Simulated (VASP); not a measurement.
Level of theory: r2SCAN meta-GGA, VASP's PBE PAW potentials (set 64) (plane waves; VASP).

VASP input:

### INCAR
```
SYSTEM = MgSe
PREC = Accurate
ENCUT = 400
EDIFF = 1E-7
NELM = 100
ALGO = Normal
LREAL = .FALSE.
LASPH = .TRUE.
ISMEAR = 0
SIGMA = 0.01
METAGGA = R2SCAN
LMIXTAU = .TRUE.
LMAXMIX = 4
LWAVE = .FALSE.
LCHARG = .FALSE.
LOPTICS = .TRUE.
LPEAD = .TRUE.
NBANDS = 24
NEDOS = 1001
CSHIFT = 0.1
```

### KPOINTS
```
Regular mesh
0
gamma
11 11 11
```

**POSCAR**
```
MgSe
1
   -0.0000000000     2.7324062392     2.7324062392
    2.7324062392     0.0000000000     2.7324062392
    2.7324062392     2.7324062392    -0.0000000000
Mg Se
1 1
Direct
  0.0000000000   0.0000000000   1.0000000000
  0.5000000000   0.5000000000   0.5000000000
```

POTCAR, in this order: Mg Se (PBE.64 set). Program: vasp_std.

Question: What does the run give for the energy per atom (σ→0)?

Answer: 
| Quantity | Result |
|---|---|
| energy per atom (σ→0) | -10.689 eV/atom |

File OSZICAR:
```
...
DAV:  16    -0.213783723451E+02    0.17238E-04   -0.49911E-07  3304   0.320E-03    0.406E-04
DAV:  17    -0.213783749890E+02   -0.26440E-05   -0.72412E-08  3080   0.115E-03    0.317E-04
DAV:  18    -0.213783742573E+02    0.73173E-06   -0.43642E-09  1872   0.215E-04    0.132E-04
DAV:  19    -0.213783755179E+02   -0.12606E-05   -0.35241E-09  1680   0.288E-04    0.110E-04
DAV:  20    -0.213783752531E+02    0.26480E-06   -0.58403E-10  1648   0.120E-04    0.510E-05
DAV:  21    -0.213783753131E+02   -0.60017E-07   -0.85198E-11  1624   0.429E-05
   1 F= -.21378375E+02 E0= -.21378375E+02  d E =-.171391E-29
 imaginary and real dielectric function
```

The compound is MgSe in the rock salt structure. It was relaxed first.
